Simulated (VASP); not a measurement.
Calculation: PBE GGA, VASP's PBE PAW potentials (set 64) (plane waves; VASP).

VASP input:

KPOINTS:
```
Regular mesh
0
Gamma
  12 12 12
```

**INCAR**
```
SYSTEM = ZrC
PREC = Accurate
ENCUT = 520
EDIFF = 1E-6
NELM = 100
ALGO = Normal
LREAL = .FALSE.
LASPH = .TRUE.
ISMEAR = 1
SIGMA = 0.1
GGA = PE
LMAXMIX = 4
LWAVE = .FALSE.
LCHARG = .FALSE.
ISIF = 2
```

**POSCAR**
```
ZrC
1
    0.0000000000     2.3318510000     2.3100370000
    2.3430940000     0.0000000000     2.3100370000
    2.3430940000     2.3318510000     0.0000000000
Zr C
1 1
Direct
  0.0000000000   0.0000000000   0.0000000000
  0.4788180000   0.5211820000   0.5211820000
```

POTCAR, in this order: Zr_sv C (PBE.64 set). Program: vasp_std.

Output

OSZICAR:
```
       N       E                     dE             d eps       ncg     rms          rms(c)
DAV:   1     0.110581902796E+03    0.11058E+03   -0.90462E+03  6728   0.135E+03
DAV:   2    -0.169535147231E+02   -0.12754E+03   -0.11996E+03  7856   0.336E+02
DAV:   3    -0.226323131495E+02   -0.56788E+01   -0.55627E+01  9740   0.639E+01
DAV:   4    -0.228519759976E+02   -0.21966E+00   -0.21953E+00  8640   0.120E+01
DAV:   5    -0.228576687745E+02   -0.56928E-02   -0.56924E-02  9752   0.165E+00    0.226E+01
DAV:   6    -0.195144783991E+02    0.33432E+01   -0.16027E+01  7580   0.285E+01    0.868E+00
DAV:   7    -0.194091558520E+02    0.10532E+00   -0.68737E-01  8016   0.682E+00    0.631E+00
DAV:   8    -0.194045543572E+02    0.46015E-02   -0.12564E-01  7344   0.339E+00    0.148E+00
DAV:   9    -0.194004701331E+02    0.40842E-02   -0.28415E-02  8480   0.114E+00    0.454E-01
DAV:  10    -0.194007986456E+02   -0.32851E-03   -0.19075E-03  7684   0.566E-01    0.341E-01
DAV:  11    -0.194006478102E+02    0.15084E-03   -0.56878E-04  7656   0.195E-01    0.171E-02
DAV:  12    -0.194006457823E+02    0.20279E-05   -0.97567E-06  9892   0.355E-02    0.101E-02
DAV:  13    -0.194006454491E+02    0.33316E-06   -0.21782E-07  4548   0.504E-03
   1 F= -.19400645E+02 E0= -.19400697E+02  d E =0.154052E-03
```

### OUTCAR
```
------------------------ aborting loop because EDIFF is reached ----------------------------------------
  FORCE on cell =-STRESS in cart. coord.  units (eV):
  Direction    XX          YY          ZZ          XY          YZ          ZX
  --------------------------------------------------------------------------------------
  Total        1.3055637      1.1745418      1.7946226      0.0000000      0.0000000      0.0000000
  in kB       82.8646343     74.5486250    113.9053889      0.0000000      0.0000000      0.0000000
  external PRESSURE =      90.4395494 kB  Pullay stress =       0.0000000 kB
  volume of cell :       25.24
      direct lattice vectors                 reciprocal lattice vectors
     0.000000000  2.331851000  2.310037000    -0.213393061  0.214421933  0.216446750
     2.343094000  0.000000000  2.310037000     0.213393061 -0.214421933  0.216446750
     2.343094000  2.331851000  0.000000000     0.213393061  0.214421933 -0.216446750
 POSITION                                       TOTAL-FORCE (eV/Angst)
 -----------------------------------------------------------------------------------
      0.00000      0.00000      0.00000         0.675968      0.000000      0.000000
      2.44236      2.33185      2.31004        -0.675968      0.000000      0.000000
 -----------------------------------------------------------------------------------
    total drift:                               -0.000060     -0.000001      0.000000
  FREE ENERGIE OF THE ION-ELECTRON SYSTEM (eV)
  ---------------------------------------------------
  free  energy   TOTEN  =       -19.4006454491 eV

  energy  without entropy=      -19.4007995014  energy(sigma->0) =      -19.40069680
```
(Selected blocks of OUTCAR.)

The compound is ZrC in the rock salt structure. The cell was not relaxed at this level, atoms are displaced from their ideal sites.
